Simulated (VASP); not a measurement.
# ZnIr (P-6m2) in VASP: a series of runs

Runs on ZnIr. Level: PBEsol. Tasks: electric field gradients.

Program: VASP 6.6.1. These are calculated values, not measurements. Logs are shortened: lines on timing, memory, paths and dates and some standing lists are left out, and cuts for length are marked.

### 1 The cell of the first run

The structure is hexagonal, space group P-6m2 (No. 187). The conventional cell has a = 2.775 Å, b = 2.775 Å, c = 4.171 Å, α = 90.00°, β = 90.00°, γ = 120.00°. Within 3.5 Å of Zn (site symmetry -6m2) lie 6 Ir at 2.63 Å and 6 Zn at 2.77 Å. Ir (site symmetry -6m2) has 6 Zn at 2.63 Å and 6 Ir at 2.77 Å within 3.5 Å.

### 2 Electric field gradients, PBEsol (13.91 Å³/atom)

INCAR reads:

```
PREC = Accurate
ENCUT = 420
EDIFF = 1E-8
ISMEAR = -1
SIGMA = 0.05
LREAL = F
LASPH = T
NELM = 120
ALGO = Normal
ISIF = 2
LWAVE = F
LCHARG = F
GGA = PS
LEFG = T
NBANDS = 22
GGA_COMPAT = F
```

KPOINTS reads:

```
regular mesh
0
Gamma
  15 15 9
```

POSCAR reads:

```
ZnIr
1.0
    2.7748519876      0.0000000000      0.0000000000
   -1.3874259938      2.4030923130      0.0000000000
    0.0000000000      0.0000000000      4.1708488715
Zn Ir
1 1
Direct
    0.6666666667      0.3333333333      0.5000000000
    0.0000000000      0.0000000000      0.0000000000
```

Potentials or basis: VASP PAW PBE potentials, release 64 (Zn, Ir_sv_GW).

Command:

```
cat potpaw_PBE.64/Zn/POTCAR potpaw_PBE.64/Ir_sv_GW/POTCAR > POTCAR
mpirun -np 1 vasp_std > vasp.out
```

OUTCAR:

```text
PREC = Accurate
   ENCUT = 420
   EDIFF = 1E-8
   ISMEAR = -1
   LREAL = F
   LASPH = T
   NELM = 120
   ISIF = 2
   GGA = PS

 ion  position               nearest neighbor table
   1  0.667  0.333  0.500-   2 2.63   2 2.63   2 2.63   2 2.63   2 2.63   2 2.63
   2  0.000  0.000  0.000-   1 2.63   1 2.63   1 2.63   1 2.63   1 2.63   1 2.63

  LATTYP: Found a hexagonal cell.
 ALAT       =     2.7748519876
 C/A-ratio  =     1.5030887738

  Lattice vectors:

 A1 = (   2.7748519876,   0.0000000000,   0.0000000000)
 A2 = (  -1.3874259938,   2.4030923130,   0.0000000000)
 A3 = (   0.0000000000,   0.0000000000,   4.1708488715)

Analysis of symmetry for initial positions (statically):
=====================================================================
 Subroutine PRICEL returns:
 Original cell was already a primitive cell.

 Routine SETGRP: Setting up the symmetry group for a
 hexagonal supercell.

 Subroutine GETGRP returns: Found 12 space group operations
 (whereof 12 operations were pure point group operations)
 out of a pool of 24 trial point group operations.

The static configuration has the point symmetry D_3h.

Analysis of symmetry for dynamics (positions and initial velocities):
=====================================================================
 Subroutine PRICEL returns:
 Original cell was already a primitive cell.

 Routine SETGRP: Setting up the symmetry group for a
 hexagonal supercell.

 Subroutine GETGRP returns: Found 12 space group operations
 (whereof 12 operations were pure point group operations)
 out of a pool of 24 trial point group operations.

The dynamic configuration has the point symmetry D_3h.

 Subroutine INISYM returns: Found 12 space group operations
 (whereof 12 operations are pure point group operations),
 and found     1 'primitive' translations

----------------------------------------------------------------------------------------

                                     Primitive cell

  volume of cell :      27.8122

  direct lattice vectors                    reciprocal lattice vectors
     2.774851988  0.000000000  0.000000000     0.360379582  0.208065249  0.000000000
    -1.387425994  2.403092313  0.000000000     0.000000000  0.416130498  0.000000000
     0.000000000  0.000000000  4.170848871     0.000000000  0.000000000  0.239759347
[... 121 lines left out ...]

 number of electron      28.9999988 magnetization

 Free energy of the ion-electron system (eV)
  ---------------------------------------------------
  ext. energy  EPLUGINS =         0.00000000
  ---------------------------------------------------
  free energy    TOTEN  =       -12.28987607 eV

  energy without entropy =      -12.27784927  energy(sigma->0) =      -12.28386267

 E-fermi :   7.5746     XC(G=0): -13.5170

 val. band max:        7.5633924215   @ k =   0.1333   0.0667   0.3333
 cond. band min:       7.5751276637   @ k =   0.2000   0.0000   0.3333
 fundamental gap:      0.0117352422
 Fermi energy:         7.5745690359

 k-point     1 :       0.0000    0.0000    0.0000
  band No.  band energies     occupation
      1     -84.3472      2.00000
      2     -41.0685      2.00000
      3     -41.0685      2.00000
      4     -41.0461      2.00000
      5      -2.9401      2.00000
      6      -0.2586      2.00000
[... 589 lines left out ...]
     21      20.6215      0.00000
     22      23.0748      0.00000

 [... further k-points ...]

------------------------ aborting loop because EDIFF is reached ----------------------------------------

  FORCE on cell =-STRESS in cart. coord.  units (eV):
  Direction    XX          YY          ZZ          XY          YZ          ZX
  --------------------------------------------------------------------------------------
  -------------------------------------------------------------------------------------
  Total       -0.8271517     -0.8271517     -0.7397445     -0.0000000     -0.0000000      0.0000000
  in kB      -47.6497938    -47.6497938    -42.6145194     -0.0000000     -0.0000000      0.0000000
  external PRESSURE =     -45.9713690 kB  Pullay stress =       0.0000000 kB

 VOLUME and BASIS-vectors are now :
 -----------------------------------------------------------------------------
  energy-cutoff  :      420.00
  volume of cell :       27.81
      direct lattice vectors                 reciprocal lattice vectors
     2.774851988  0.000000000  0.000000000     0.360379582  0.208065249  0.000000000
    -1.387425994  2.403092313  0.000000000     0.000000000  0.416130498  0.000000000
     0.000000000  0.000000000  4.170848871     0.000000000  0.000000000  0.239759347

 POSITION                                       TOTAL-FORCE (eV/Angst)
 -----------------------------------------------------------------------------------
      1.38743      0.80103      2.08542        -0.000000      0.000000      0.000000
      0.00000      0.00000      0.00000         0.000000      0.000000      0.000000
 -----------------------------------------------------------------------------------
    total drift:                               -0.000002      0.000001      0.000000

  FREE ENERGIE OF THE ION-ELECTRON SYSTEM (eV)
  ---------------------------------------------------
  free  energy   TOTEN  =       -12.2898760660 eV

  energy  without entropy=      -12.2778492674  energy(sigma->0) =      -12.28386267

 Electric field gradients (V/A^2)
---------------------------------------------------------------------
 ion       V_xx      V_yy      V_zz      V_xy      V_xz      V_yz
---------------------------------------------------------------------
   1      31.529    31.534   -63.063     0.004     0.000    -0.000
   2     -50.515   -50.515   101.030     0.000     0.000     0.000
---------------------------------------------------------------------

 Electric field gradients after diagonalization (V/A^2)
 (convention: |V_zz| > |V_xx| > |V_yy|)
----------------------------------------------------------------------
 ion       V_xx      V_yy      V_zz     asymmetry (V_yy - V_xx)/ V_zz
----------------------------------------------------------------------
   1      31.536    31.527   -63.063       0.000
   2     -50.515   -50.515   101.030       0.000
----------------------------------------------------------------------

           NMR quadrupolar parameters

 Cq : quadrupolar parameter    Cq=e*Q*V_zz/h
 eta: asymmetry parameters     (V_yy - V_xx)/ V_zz
 Q  : nuclear electric quadrupole moment in mb (millibarn)
----------------------------------------------------------------------
 ion       Cq(MHz)       eta       Q (mb)
----------------------------------------------------------------------
   1      -0.152       0.000       1.000
   2       0.244       0.000       1.000
----------------------------------------------------------------------
```

OSZICAR:

```text
N       E                     dE             d eps       ncg     rms          rms(c)
DAV:   1     0.208253408517E+03    0.20825E+03   -0.14665E+04  6962   0.164E+03
DAV:   2    -0.368243393262E+01   -0.21194E+03   -0.20091E+03  6508   0.406E+02
DAV:   3    -0.138006063979E+02   -0.10118E+02   -0.99088E+01  6786   0.859E+01
DAV:   4    -0.138986713409E+02   -0.98065E-01   -0.97984E-01  6564   0.835E+00
DAV:   5    -0.138991861461E+02   -0.51481E-03   -0.51479E-03  6942   0.649E-01    0.726E+01
DAV:   6    -0.124526472110E+02    0.14465E+01   -0.58451E+00  7168   0.178E+01    0.389E+01
DAV:   7    -0.124858500267E+02   -0.33203E-01   -0.19506E+00  7686   0.346E+01    0.138E+01
DAV:   8    -0.122902714608E+02    0.19558E+00   -0.79702E-01  7750   0.161E+01    0.237E+00
DAV:   9    -0.122906330776E+02   -0.36162E-03   -0.42944E-02  6676   0.210E+00    0.702E-01
DAV:  10    -0.122902706029E+02    0.36247E-03   -0.70298E-03  6642   0.633E-01    0.604E-01
DAV:  11    -0.122898858583E+02    0.38474E-03   -0.17367E-03  6674   0.348E-01    0.747E-02
DAV:  12    -0.122898763402E+02    0.95181E-05   -0.57611E-05  6798   0.658E-02    0.898E-02
DAV:  13    -0.122898762321E+02    0.10814E-06   -0.81797E-07  6792   0.114E-02    0.177E-02
DAV:  14    -0.122898760847E+02    0.14736E-06   -0.16108E-07  7058   0.719E-03    0.767E-03
DAV:  15    -0.122898760690E+02    0.15716E-07   -0.44869E-08  6370   0.254E-03    0.143E-03
DAV:  16    -0.122898760660E+02    0.30050E-08   -0.14115E-09  3468   0.361E-04
   1 F= -.12289876E+02 E0= -.12283863E+02  d E =-.120268E-01
```

It took 58 s on 1 thread of Intel Xeon Platinum 8259CL at 2.50GHz (Skylake/Cascade Lake), shared host; peak memory 0.19 GiB.

What came out:

```yaml
Free_energy: -12.2899 eV
Pressure: -4.6 GPa
Band_gap_on_the_k_mesh: zero (an odd number of electrons rules out a gap without spin polarisation)
Largest_electric_field_gradient_by_atom: Zn -63.1; Ir +101.0 V/Å²
```

Stress tensor (GPa, compression positive):
```
-4.76  0.00  0.00
 0.00 -4.76  0.00
 0.00  0.00 -4.26
```

Levels at points of the mesh, in eV from the Fermi level:
```
           k point  band 11  band 12  band 13  band 14  band 15  band 16  band 17  band 18
(0.00, 0.00, 0.00)    -4.93    -2.61    -2.61    -0.72    -0.04    -0.04     5.50    14.51
```

Electric field gradients, principal values (V/Å²):
| atom | least | middle | greatest (by size) |
| --- | --- | --- | --- |
| 1 Zn | 31.527 | 31.536 | -63.063 |
| 2 Ir | -50.515 | -50.515 | 101.030 |

Caveat: the cell stands under tension; without QUAD_EFG the Cq values of the log hold for a quadrupole moment of 1 mb, not for the nuclei; the PAW data sets were made with another functional, which shifts forces and pressure a little; spin-orbit coupling is left out, which moves the levels of the heavy elements.

### 3 Electric field gradients, PBEsol (8.34 Å³/atom)

This run uses another cell than the first one, of 8.34 Å³/atom.

INCAR reads:

```
SYSTEM = ZnIr
ALGO = Normal
EDIFF = 1E-8
ENCUT = 420
GGA = PS
GGA_COMPAT = .FALSE.
ISIF = 2
ISMEAR = -1
LASPH = .TRUE.
LCHARG = .FALSE.
LEFG = .TRUE.
LREAL = .FALSE.
LWAVE = .FALSE.
NBANDS = 22
NELM = 120
PREC = Accurate
SIGMA = 0.05
```

KPOINTS reads:

```
k-points
0
G
  15 15 9
  0 0 0
```

POSCAR reads:

```
ZnIr
1.0
    2.3415185477      0.0000000000      0.0000000000
   -1.1707592738      2.0278145457      0.0000000000
    0.0000000000      0.0000000000      3.5144724610
Zn Ir
1 1
Direct
    0.6666666667      0.3333333333      0.5000000000
    0.0000000000      0.0000000000      0.0000000000
```

Potentials or basis: VASP PAW PBE potentials, release 64 (Zn, Ir_sv_GW).

Command:

```
cat potpaw_PBE.64/Zn/POTCAR potpaw_PBE.64/Ir_sv_GW/POTCAR > POTCAR
mpirun -np 1 vasp_std > vasp.out
```

OUTCAR:

```text
SYSTEM = ZnIr
   EDIFF = 1E-8
   ENCUT = 420
   GGA = PS
   ISIF = 2
   ISMEAR = -1
   LASPH = .TRUE.
   LREAL = .FALSE.
   NELM = 120
   PREC = Accurate

 ion  position               nearest neighbor table
   1  0.667  0.333  0.500-   2 2.22   2 2.22   2 2.22   2 2.22   2 2.22   2 2.22
   2  0.000  0.000  0.000-   1 2.22   1 2.22   1 2.22   1 2.22   1 2.22   1 2.22

  LATTYP: Found a hexagonal cell.
 ALAT       =     2.3415185477
 C/A-ratio  =     1.5009372719

  Lattice vectors:

 A1 = (   2.3415185477,   0.0000000000,   0.0000000000)
 A2 = (  -1.1707592738,   2.0278145457,   0.0000000000)
 A3 = (   0.0000000000,   0.0000000000,   3.5144724610)

Analysis of symmetry for initial positions (statically):
=====================================================================
 Subroutine PRICEL returns:
 Original cell was already a primitive cell.

 Routine SETGRP: Setting up the symmetry group for a
 hexagonal supercell.
[... 789 lines left out ...]
  volume of cell :       16.69
      direct lattice vectors                 reciprocal lattice vectors
     2.341518548  0.000000000  0.000000000     0.427073277  0.246570872  0.000000000
    -1.170759274  2.027814546  0.000000000     0.000000000  0.493141743  0.000000000
     0.000000000  0.000000000  3.514472461     0.000000000  0.000000000  0.284537725

 POSITION                                       TOTAL-FORCE (eV/Angst)
 -----------------------------------------------------------------------------------
      1.17076      0.67594      1.75724        -0.000000      0.000000      0.000000
      0.00000      0.00000      0.00000         0.000000      0.000000      0.000000
 -----------------------------------------------------------------------------------
    total drift:                                0.000004     -0.000003      0.000000

  FREE ENERGIE OF THE ION-ELECTRON SYSTEM (eV)
  ---------------------------------------------------
  free  energy   TOTEN  =        -4.0557842642 eV

  energy  without entropy=       -4.0483539008  energy(sigma->0) =       -4.05206908

 Electric field gradients (V/A^2)
---------------------------------------------------------------------
 ion       V_xx      V_yy      V_zz      V_xy      V_xz      V_yz
---------------------------------------------------------------------
   1      58.218    58.204  -116.421    -0.012     0.000     0.000
   2    -168.660  -168.660   337.320    -0.000    -0.000     0.000
---------------------------------------------------------------------

 Electric field gradients after diagonalization (V/A^2)
 (convention: |V_zz| > |V_xx| > |V_yy|)
----------------------------------------------------------------------
 ion       V_xx      V_yy      V_zz     asymmetry (V_yy - V_xx)/ V_zz
----------------------------------------------------------------------
   1      58.225    58.197  -116.421       0.000
   2    -168.660  -168.660   337.320       0.000
----------------------------------------------------------------------

           NMR quadrupolar parameters

 Cq : quadrupolar parameter    Cq=e*Q*V_zz/h
 eta: asymmetry parameters     (V_yy - V_xx)/ V_zz
 Q  : nuclear electric quadrupole moment in mb (millibarn)
----------------------------------------------------------------------
 ion       Cq(MHz)       eta       Q (mb)
----------------------------------------------------------------------
   1      -0.282       0.000       1.000
   2       0.816       0.000       1.000
----------------------------------------------------------------------
```

It took 14 s on 1 thread of Intel Xeon 6975P-C (Granite Rapids), shared host; peak memory 0.15 GiB.

What came out:

| Item | Value |
| --- | --- |
| Free energy | -4.0558 eV |
| Pressure | 393.6 GPa |
| Band gap on the k mesh | zero (an odd number of electrons rules out a gap without spin polarisation) |
| Largest electric field gradient by atom | Zn -116.4; Ir +337.3 V/Å² |

Electric field gradients, principal values (V/Å²):
| atom | least | middle | greatest (by size) |
| --- | --- | --- | --- |
| 1 Zn | 58.197 | 58.225 | -116.421 |
| 2 Ir | -168.660 | -168.660 | 337.320 |

Caveat: the stress differs along the axes, from 392 to 397 GPa; without QUAD_EFG the Cq values of the log hold for a quadrupole moment of 1 mb, not for the nuclei; the PAW data sets were made with another functional, which shifts forces and pressure a little; spin-orbit coupling is left out, which moves the levels of the heavy elements.

(Part 1 of 2 ends here.)

The gap in the log of VASP goes by the Fermi energy; the results here count the filled bands.